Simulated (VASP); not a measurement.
Output of a VASP run:

**OSZICAR**
```
       N       E                     dE             d eps       ncg     rms          rms(c)
DAV:   1     0.563200565365E+02    0.56320E+02   -0.40951E+03  1836   0.850E+02
DAV:   2     0.444974595600E+00   -0.55875E+02   -0.55113E+02  2143   0.149E+02
DAV:   3    -0.185884233748E+01   -0.23038E+01   -0.22945E+01  2465   0.347E+01
DAV:   4    -0.190304679852E+01   -0.44204E-01   -0.44161E-01  2816   0.418E+00
DAV:   5    -0.190378380413E+01   -0.73701E-03   -0.73683E-03  2696   0.319E-01    0.156E+00
DAV:   6    -0.190384135439E+01   -0.57550E-04   -0.25733E-03  2486   0.609E-01    0.933E-01
DAV:   7    -0.190454050080E+01   -0.69915E-03   -0.63492E-03  2083   0.103E+00    0.428E-02
DAV:   8    -0.190470550346E+01   -0.16500E-03   -0.31947E-04  2987   0.121E-01    0.253E-02
DAV:   9    -0.190471414910E+01   -0.86456E-05   -0.74526E-06  2469   0.291E-02    0.839E-03
DAV:  10    -0.190471668440E+01   -0.25353E-05   -0.57967E-06  2374   0.192E-02    0.155E-03
DAV:  11    -0.190471682504E+01   -0.14064E-06   -0.45031E-07  2829   0.659E-03    0.706E-04
DAV:  12    -0.190471666449E+01    0.16055E-06   -0.25626E-08  1281   0.151E-03    0.582E-05
DAV:  13    -0.190471667249E+01   -0.80036E-08   -0.31901E-09  1236   0.379E-04
   1 F= -.19047167E+01 E0= -.19046662E+01  d E =-.151356E-03
```

File OUTCAR:
```
------------------------ aborting loop because EDIFF is reached ----------------------------------------
  FORCE on cell =-STRESS in cart. coord.  units (eV):
  Direction    XX          YY          ZZ          XY          YZ          ZX
  --------------------------------------------------------------------------------------
  Total       -0.0725639     -0.1254226     -0.0725639     -0.0000000      0.0000000      0.0000000
  in kB       -1.7777468     -3.0727332     -1.7777468     -0.0000000      0.0000000      0.0000000
  external PRESSURE =      -2.2094089 kB  Pullay stress =       0.0000000 kB
  volume of cell :       65.40
      direct lattice vectors                 reciprocal lattice vectors
    -2.513167341  2.588562361  2.513167341     0.000000000  0.193157409  0.198952132
     2.513167341 -2.588562361  2.513167341     0.198952132  0.000000000  0.198952132
     2.513167341  2.588562361 -2.513167341     0.198952132  0.193157409  0.000000000
 POSITION                                       TOTAL-FORCE (eV/Angst)
 -----------------------------------------------------------------------------------
      0.00000      0.00000      0.00000        -0.000000      0.000000      0.000000
 -----------------------------------------------------------------------------------
    total drift:                                0.000000      0.000000     -0.000000
  FREE ENERGIE OF THE ION-ELECTRON SYSTEM (eV)
  ---------------------------------------------------
  free  energy   TOTEN  =        -1.9047166725 eV

  energy  without entropy=       -1.9045653169  energy(sigma->0) =       -1.90466622
```
(Selected blocks of OUTCAR.)

POSCAR:
```
Ba
1
   -2.5131673411     2.5885623613     2.5131673411
    2.5131673411    -2.5885623613     2.5131673411
    2.5131673411     2.5885623613    -2.5131673411
Ba
1
Direct
  0.0000000000   0.0000000000   1.0000000000
```

### Question
Reconstruct the remaining input files.

### Answer
One answer among several that fit: the input of the run itself, PBE GGA, plane waves, VASP's PBE PAW potentials (set 64).

KPOINTS:
```
Automatic mesh
0
Gamma
10 10 10
0 0 0
```

INCAR:
```
ALGO = Normal   # blocked Davidson
EDIFF = 1E-7   # SCF stop (eV)
LASPH = .TRUE.   # aspherical one-centre terms
SYSTEM = Ba
LMAXMIX = 4
ISIF = 2   # forces and stress, cell fixed
LREAL = .FALSE.   # projection in real space or not
PREC = Accurate
LCHARG = .FALSE.
ISMEAR = 1   # Methfessel-Paxton
NELM = 100
SIGMA = 0.1
GGA = PE   # PBE
LWAVE = .FALSE.
ENCUT = 480   # plane-wave cut-off (eV)
```

POTCAR, in this order: Ba_sv (PBE.64 set). Program: vasp_std.

The compound is Ba in the bcc structure. This cell was strained or had an atom moved on purpose.
